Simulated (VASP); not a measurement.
A convergence study with VASP on PbS (rock salt): a few settings are varied, all else stays as given below, so the limit is that of these other settings. The cell's lengths are 1 % over those of the tabulated start and one atom is moved, so it is off equilibrium.

```
PbS
1.0
    0.00000     2.99970     2.99970
    2.99970     0.00000     2.99970
    2.99970     2.99970     0.00000
Pb S
1 1
Direct
  0.00000   0.00000   0.00000
  0.48990   0.51010   0.51010
```

These are PBE GGA, VASP's PBE PAW potentials (set 64) (plane waves; VASP) values and carry that method's errors. The last row used: ADDGRID = .TRUE., 500 eV cut-off, 9×9×9 Γ-centred mesh, Gaussian smearing of 0.050 eV, potentials Pb_d S.

Unless said otherwise, spin-orbit coupling is left out, though it shifts the bands of the heavy elements here. Gaps are read on the run's mesh. This odd Γ-centred mesh misses the L point, where PbS has its band edges, so the gaps shown are well above the true gap at this level, however steady they are with cut-off.

```tsv
setting	E (eV/atom)	pressure (GPa)	gap on the mesh (eV)	plane waves
ADDGRID = unset, ENCUT = 200, PREC = Low	-4.3212	-14.72	0.851	353
ADDGRID = unset, ENCUT = 200, PREC = Normal	?	?	0.851	353
ADDGRID = .TRUE., ENCUT = 200, PREC = Normal	-4.3201	-14.79	0.851	353
ADDGRID = .TRUE., ENCUT = 200, PREC = Accurate	?	?	0.851	353
ADDGRID = unset, ENCUT = 300, PREC = Low	-4.3841	-0.12	0.852	650
ADDGRID = unset, ENCUT = 300, PREC = Normal	-4.3827	-0.23	0.852	650
ADDGRID = .TRUE., ENCUT = 300, PREC = Normal	-4.3827	-0.22	0.852	650
ADDGRID = .TRUE., ENCUT = 300, PREC = Accurate	-4.3826	-0.23	0.852	650
ADDGRID = unset, ENCUT = 400, PREC = Low	-4.3851	0.20	0.852	1002
ADDGRID = unset, ENCUT = 400, PREC = Normal	-4.3846	0.23	0.852	1002
ADDGRID = .TRUE., ENCUT = 400, PREC = Normal	-4.3845	0.23	0.852	1002
ADDGRID = .TRUE., ENCUT = 400, PREC = Accurate	-4.3845	0.23	0.852	1002
ADDGRID = unset, ENCUT = 500, PREC = Low	-4.3851	0.19	0.852	1387
ADDGRID = unset, ENCUT = 500, PREC = Normal	-4.3846	0.22	0.852	1387
ADDGRID = .TRUE., ENCUT = 500, PREC = Normal	-4.3846	0.22	0.852	1387
ADDGRID = .TRUE., ENCUT = 500, PREC = Accurate	-4.3846	0.23	0.852	1387
```

Question: Complete the blanks.

Answer: 
- ADDGRID = .TRUE., ENCUT = 200, PREC = Accurate, E (eV/atom): -4.3178
- ADDGRID = .TRUE., ENCUT = 200, PREC = Accurate, pressure (GPa): -14.85
- ADDGRID = unset, ENCUT = 200, PREC = Normal, E (eV/atom): -4.3202
- ADDGRID = unset, ENCUT = 200, PREC = Normal, pressure (GPa): -14.78

Left out are rungs that failed or repeat a setting and relaxations that didn't move; long series are thinned to 24 rows.

The compound is PbS in the rock salt structure. The cell was not relaxed at this level, it is distorted from the ideal structure.
